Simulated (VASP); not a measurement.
# MoWSe4 (Pmmn) in VASP: single point with r2SCAN

Aim: the single point of MoWSe4 with r2SCAN.

Everything below comes from runs of VASP 6.6.1. Logs are shortened: lines on timing, memory, paths and dates and some standing lists are left out, and cuts for length are marked.

**1. The cell of the first run**

It takes space group Pmmn (No. 59, orthorhombic). Conventional cell: a = 3.303 Å, b = 13.117 Å, c = 5.723 Å, α = 90.00°, β = 90.00°, γ = 90.00°. Mo (site symmetry mm2) has 6 Se at 2.53 Å and 4 W at 3.29 to 3.32 Å and 2 Mo at 3.30 Å within 3.4 Å. Se (site symmetry m) has 1 W at 2.52 Å and 2 Mo at 2.53 Å and 7 Se at 3.30 to 3.32 Å within 3.4 Å. Within 3.4 Å of Se (site symmetry m) lie 2 W at 2.53 Å and 1 Mo at 2.53 Å and 7 Se at 3.30 to 3.32 Å. W (site symmetry mm2) has 6 Se at 2.52 to 2.53 Å and 4 Mo at 3.29 to 3.32 Å and 2 W at 3.30 Å within 3.4 Å.

**2. Single point, r2SCAN**

Input file POSCAR:

```
MoWSe4
1.0
    3.3030572728      0.0000000000      0.0000000000
    0.0000000000     13.1170338744      0.0000000000
    0.0000000000      0.0000000000      5.7227390182
Mo Se W
2 8 2
Direct
    0.5000000000      0.5000000000      0.5821962105
    0.0000000000      0.0000000000      0.4178037895
    0.0000000000      0.6267369198      0.4164492661
    0.5000000000      0.1267369198      0.5835507339
    0.0000000000      0.3732630802      0.4164492661
    0.5000000000      0.8732630802      0.5835507339
    0.5000000000      0.6264605118      0.9167528119
    0.0000000000      0.1264605118      0.0832471881
    0.5000000000      0.3735394882      0.9167528119
    0.0000000000      0.8735394882      0.0832471881
    0.0000000000      0.5000000000      0.0845136252
    0.5000000000      0.0000000000      0.9154863748
```

Input file INCAR.step1:

```
PREC = Accurate
ENCUT = 550
ISMEAR = 0
SIGMA = 0.01
LREAL = False
LASPH = True
NELM = 120
NBANDS = 64
GGA = PE
ALGO = Normal
EDIFF = 1E-5
LWAVE = True
LCHARG = False
GGA_COMPAT = False
```

Input file INCAR.step2:

```
PREC = Accurate
ENCUT = 550
EDIFF = 1E-6
ISMEAR = 0
SIGMA = 0.01
LREAL = False
LASPH = True
NELM = 120
ALGO = Normal
ISIF = 2
LWAVE = False
LCHARG = False
METAGGA = R2SCAN
LMIXTAU = True
NBANDS = 64
ISTART = 1
GGA_COMPAT = False
```

Input file KPOINTS:

```
regular mesh
0
Gamma
  8 2 4
```

Potentials or basis: VASP PAW PBE potentials, release 64 (Mo_sv, Se, W_sv).

Launch:

```console
cat potpaw_PBE.64/Mo_sv/POTCAR potpaw_PBE.64/Se/POTCAR potpaw_PBE.64/W_sv/POTCAR > POTCAR
cp INCAR.step1 INCAR
mpirun -np 1 vasp_std > vasp.out
cp INCAR.step2 INCAR
mpirun -np 1 vasp_std > vasp.out
```

OUTCAR:

```text
PREC = Accurate
   ENCUT = 550
   EDIFF = 1E-6
   ISMEAR = 0
   LREAL = False
   LASPH = True
   NELM = 120
   ISIF = 2
   METAGGA = R2SCAN
   ISTART = 1

 ion  position               nearest neighbor table
   1  0.500  0.500  0.582-   3 2.53   5 2.53   3 2.53   5 2.53   7 2.53   9 2.53  11 3.29  11 3.29
                            11 3.32  11 3.32
   2  0.000  0.000  0.418-   4 2.53   6 2.53   4 2.53   6 2.53   8 2.53  10 2.53  12 3.29  12 3.29
                            12 3.32  12 3.32
   3  0.000  0.627  0.416-  11 2.52   1 2.53   1 2.53
   4  0.500  0.127  0.584-  12 2.52   2 2.53   2 2.53
   5  0.000  0.373  0.416-  11 2.52   1 2.53   1 2.53
   6  0.500  0.873  0.584-  12 2.52   2 2.53   2 2.53
   7  0.500  0.626  0.917-  11 2.53  11 2.53   1 2.53
   8  0.000  0.126  0.083-  12 2.53  12 2.53   2 2.53
   9  0.500  0.374  0.917-  11 2.53  11 2.53   1 2.53
  10  0.000  0.874  0.083-  12 2.53  12 2.53   2 2.53
  11  0.000  0.500  0.085-   3 2.52   5 2.52   7 2.53   9 2.53   7 2.53   9 2.53   1 3.29   1 3.29
                             1 3.32   1 3.32
  12  0.500  0.000  0.915-   4 2.52   6 2.52   8 2.53  10 2.53   8 2.53  10 2.53   2 3.29   2 3.29
                             2 3.32   2 3.32

  LATTYP: Found a simple orthorhombic cell.
 ALAT       =     3.3030572728
 B/A-ratio  =     1.7325582167
 C/A-ratio  =     3.9711796651

  Lattice vectors:

 A1 = (  -3.3030572728,   0.0000000000,   0.0000000000)
 A2 = (   0.0000000000,   0.0000000000,   5.7227390182)
 A3 = (   0.0000000000,  13.1170338744,   0.0000000000)

Analysis of symmetry for initial positions (statically):
=====================================================================
 Subroutine PRICEL returns:
 Original cell was already a primitive cell.

 Routine SETGRP: Setting up the symmetry group for a
 simple orthorhombic supercell.

 Subroutine GETGRP returns: Found  8 space group operations
 (whereof  4 operations were pure point group operations)
 out of a pool of  8 trial point group operations.

The static configuration has the point symmetry C_2v.
 The point group associated with its full space group is D_2h.

Analysis of symmetry for dynamics (positions and initial velocities):
=====================================================================
 Subroutine PRICEL returns:
 Original cell was already a primitive cell.

 Routine SETGRP: Setting up the symmetry group for a
 simple orthorhombic supercell.

 Subroutine GETGRP returns: Found  8 space group operations
 (whereof  4 operations were pure point group operations)
 out of a pool of  8 trial point group operations.

The dynamic configuration has the point symmetry C_2v.
 The point group associated with its full space group is D_2h.

 Subroutine INISYM returns: Found  8 space group operations
 (whereof  4 operations are pure point group operations),
 and found     1 'primitive' translations

----------------------------------------------------------------------------------------

                                     Primitive cell

  volume of cell :     247.9452

  direct lattice vectors                    reciprocal lattice vectors
     3.303057273  0.000000000  0.000000000     0.302749822  0.000000000  0.000000000
     0.000000000 13.117033874  0.000000000     0.000000000  0.076236748  0.000000000
     0.000000000  0.000000000  5.722739018     0.000000000  0.000000000  0.174741500

  length of vectors
     3.303057273 13.117033874  5.722739018     0.302749822  0.076236748  0.174741500

  position of ions in fractional coordinates (direct lattice)
     0.500000000  0.500000000  0.582196211
     0.000000000  0.000000000  0.417803789
     0.000000000  0.626736920  0.416449266
     0.500000000  0.126736920  0.583550734
     0.000000000  0.373263080  0.416449266
     0.500000000  0.873263080  0.583550734
     0.500000000  0.626460512  0.916752812
     0.000000000  0.126460512  0.083247188
     0.500000000  0.373539488  0.916752812
     0.000000000  0.873539488  0.083247188
     0.000000000  0.500000000  0.084513625
     0.500000000  0.000000000  0.915486375

  ion indices of the primitive-cell ions
   primitive index   ion index
                 1           1
                 2           2
                 3           3
                 4           4
                 5           5
                 6           6
                 7           7
                 8           8
                 9           9
                10          10
                11          11
                12          12

----------------------------------------------------------------------------------------

 KPOINTS: regular mesh

Automatic generation of k-mesh.
 Grid dimensions read from file:
 generate k-points for:    8    2    4

 Generating k-lattice:

  Cartesian coordinates                     Fractional coordinates (reciprocal lattice)
     0.037843728  0.000000000  0.000000000     0.125000000  0.000000000  0.000000000
     0.000000000  0.038118374  0.000000000     0.000000000  0.500000000  0.000000000
     0.000000000  0.000000000  0.043685375     0.000000000  0.000000000  0.250000000

  Length of vectors
     0.037843728  0.038118374  0.043685375

  Shift w.r.t. Gamma in fractional coordinates (k-lattice)
     0.000000000  0.000000000  0.000000000

 Subroutine IBZKPT returns following result:
 ===========================================

 Found     30 irreducible k-points:

 Following reciprocal coordinates:
            Coordinates               Weight
  0.000000  0.000000  0.000000      1.000000
  0.125000  0.000000  0.000000      2.000000
  0.250000  0.000000  0.000000      2.000000
  0.375000  0.000000  0.000000      2.000000
  0.500000  0.000000  0.000000      1.000000
  0.000000  0.500000  0.000000      1.000000
[... 16 lines left out ...]
  0.250000  0.000000  0.500000      2.000000
  0.375000  0.000000  0.500000      2.000000
 [... further k-points ...]
   k-points           NKPTS =     30   k-points in BZ     NKDIM =     30   number of bands    NBANDS=     64
   number of dos      NEDOS =    301   number of ions     NIONS =     12
   total plane-waves  NPLWV = 134400
   dimension x,y,z NGX =    28 NGY =  100 NGZ =   48
   dimension x,y,z NGXF=    56 NGYF=  200 NGZF=   96
   ions per type =               2   8   2
   NGX,Y,Z   is equivalent  to a cutoff of  14.09, 12.67, 13.94 a.u.
   NGXF,Y,Z  is equivalent  to a cutoff of  28.19, 25.35, 27.89 a.u.
 SYSTEM =  unknown system
   PREC   = accura    normal or accurate (medium, high low for compatibility)
   ISTART =      1    job   : 0-new  1-cont  2-samecut
   ICHARG =      0    charge: 1-file 2-atom 10-const
   ISPIN  =      1    spin polarized calculation?
   LNONCOLLINEAR =      F non collinear calculations
   LSORBIT =      F    spin-orbit coupling
   LASPH  =      T    aspherical Exc in radial PAW
   ENCUT  =  550.0 eV  40.42 Ry    6.36 a.u.   6.32 25.08 10.94*2*pi/ulx,y,z
   NELM   =    120;   NELMIN=  2; NELMDL=  0     # of ELM steps
   EDIFF  = 0.1E-05   stopping-criterion for ELM
   LREAL  =      F    real-space projection
   EDIFFG = 0.1E-04   stopping-criterion for IOM
   NSW    =      0    number of steps for IOM
   IBRION =     -1    ionic relax: 0-MD 1-quasi-New 2-CG
   NFREE  =      0    steps in history (QN), initial steepest desc. (CG)
   ISIF   =      2    stress and relaxation
   ISYM   =      2    0-nonsym 1-usesym 2-fastsym
   POTIM  = 0.5000    time-step for ionic-motion
   TEBEG  =    0.0;   TEEND  =   0.0 temperature during run
   PSTRESS=    0.0 pullay stress
   NELECT =     104.0000    total number of electrons
   NUPDOWN=      -1.0000    fix difference up-down
   EMIN   =  10.00;   EMAX   =-10.00  energy-range for DOS
   EFERMI =   0.00;   METHOD = LEGACY
   ISMEAR =     0;   SIGMA  =   0.01  broadening in eV -4-tet -1-fermi 0-gaus
   EFERMI_NEDOS =   21; number of points for ismear=-14 and -15
   IALGO  =     38    algorithm
   IMIX   =      4    mixing-type and parameters
     AMIX     =   0.40;   BMIX     =  1.00
     AMIX_MAG =   1.60;   BMIX_MAG =  1.00
  volume/ion in A,a.u.               =      20.66       139.43
  Fermi-wavevector in a.u.,A,eV,Ry     =   1.225464  2.315792 20.432728  1.501763
  Thomas-Fermi vector in A             =   2.360501
   LORBIT       =      0    0 simple, 1 ext, 2 COOP (PROOUT), +10 PAW based schemes
   METAGGA = R2SCAN    functional components
   LHFCALC =     F    Hartree Fock is set to
   AEXX    =    0.0000 exact exchange contribution
   IVDW    =     0    specifies the selected vdW correction
   LEPSILON=     F    determine dielectric tensor
   LRPA    =     F    only Hartree local field effects (RPA)
 non-spin polarized calculation
 Gauss-broadening in eV      SIGMA  =   0.01
  energy-cutoff  :      550.00
  volume of cell :      247.95
 maximum number of plane-waves:      7296
 NGX is ok and might be reduce to    28
   NGX = 13   NGY = 51   NGZ = 21

 number of electron     103.9999997 magnetization

 Free energy of the ion-electron system (eV)
  ---------------------------------------------------
  ext. energy  EPLUGINS =         0.00000000
  ---------------------------------------------------
  free energy    TOTEN  =      -277.45755615 eV

  energy without entropy =     -277.45755615  energy(sigma->0) =     -277.45755615

 E-fermi :   6.1116     XC(G=0): -11.2103

 val. band max:        5.9243172685   @ k =   0.0000   0.0000   0.0000
 cond. band min:       7.0040374012   @ k =   0.3750   0.0000   0.0000
 fundamental gap:      1.0797201327
 Fermi energy:         6.1116208443

 k-point     1 :       0.0000    0.0000    0.0000
  band No.  band energies     occupation
      1     -70.3780      2.00000
      2     -70.3780      2.00000
      3     -57.2141      2.00000
      4     -57.2141      2.00000
      5     -33.9844      2.00000
      6     -33.9844      2.00000
[... 1597 lines left out ...]
     63       9.4495      0.00000
     64       9.6160      0.00000

 [... further k-points ...]

------------------------ aborting loop because EDIFF is reached ----------------------------------------

  FORCE on cell =-STRESS in cart. coord.  units (eV):
  Direction    XX          YY          ZZ          XY          YZ          ZX
  --------------------------------------------------------------------------------------
  -------------------------------------------------------------------------------------
  Total        2.4730263      2.3623296      2.4706053      0.0000000      0.0000000      0.0000000
  in kB       15.9802521     15.2649504     15.9646085      0.0000000      0.0000000      0.0000000
  external PRESSURE =      15.7366037 kB  Pullay stress =       0.0000000 kB

 VOLUME and BASIS-vectors are now :
 -----------------------------------------------------------------------------
  energy-cutoff  :      550.00
  volume of cell :      247.95
      direct lattice vectors                 reciprocal lattice vectors
     3.303057273  0.000000000  0.000000000     0.302749822  0.000000000  0.000000000
     0.000000000 13.117033874  0.000000000     0.000000000  0.076236748  0.000000000
     0.000000000  0.000000000  5.722739018     0.000000000  0.000000000  0.174741500

 POSITION                                       TOTAL-FORCE (eV/Angst)
 -----------------------------------------------------------------------------------
      1.65153      6.55852      3.33176         0.000000      0.000000      0.001737
      0.00000      0.00000      2.39098         0.000000      0.000000     -0.001737
      0.00000      8.22093      2.38323         0.000000      0.001644      0.003424
      1.65153      1.66241      3.33951         0.000000      0.001644     -0.003424
      0.00000      4.89610      2.38323         0.000000     -0.001644      0.003424
      1.65153     11.45462      3.33951        -0.000000     -0.001644     -0.003424
      1.65153      8.21730      5.24634         0.000000      0.004075     -0.003797
      0.00000      1.65879      0.47640         0.000000      0.004075      0.003797
      1.65153      4.89973      5.24634         0.000000     -0.004075     -0.003797
      0.00000     11.45825      0.47640         0.000000     -0.004075      0.003797
      0.00000      6.55852      0.48365         0.000000      0.000000     -0.000964
      1.65153      0.00000      5.23909         0.000000      0.000000      0.000964
 -----------------------------------------------------------------------------------
    total drift:                                0.000000      0.000000      0.000000

  FREE ENERGIE OF THE ION-ELECTRON SYSTEM (eV)
  ---------------------------------------------------
  free  energy   TOTEN  =      -277.4575561495 eV

  energy  without entropy=     -277.4575561495  energy(sigma->0) =     -277.45755615
```

It took 71 min on 1 thread of Intel Xeon 8259CL, shared host; peak memory 0.66 GiB.

What came out:

| Item | Value |
| --- | --- |
| Free energy | -277.4576 eV |
| Pressure | 1.6 GPa |
| Largest force | 0.006 eV/Å |
| Band gap on the k mesh | 1.08 eV (least direct gap 1.41 eV) |

Forces in eV/Å, atoms in the order of the input:
```
Mo   0.000  0.000  0.002
Mo   0.000  0.000 -0.002
Se   0.000  0.002  0.003
Se   0.000  0.002 -0.003
Se   0.000 -0.002  0.003
Se   0.000 -0.002 -0.003
Se   0.000  0.004 -0.004
Se   0.000  0.004  0.004
Se   0.000 -0.004 -0.004
Se   0.000 -0.004  0.004
W    0.000  0.000 -0.001
W    0.000  0.000  0.001
```

Caveat: the PAW data sets were made with another functional, which shifts forces and pressure a little; spin-orbit coupling is left out, which moves the levels of the heavy elements.
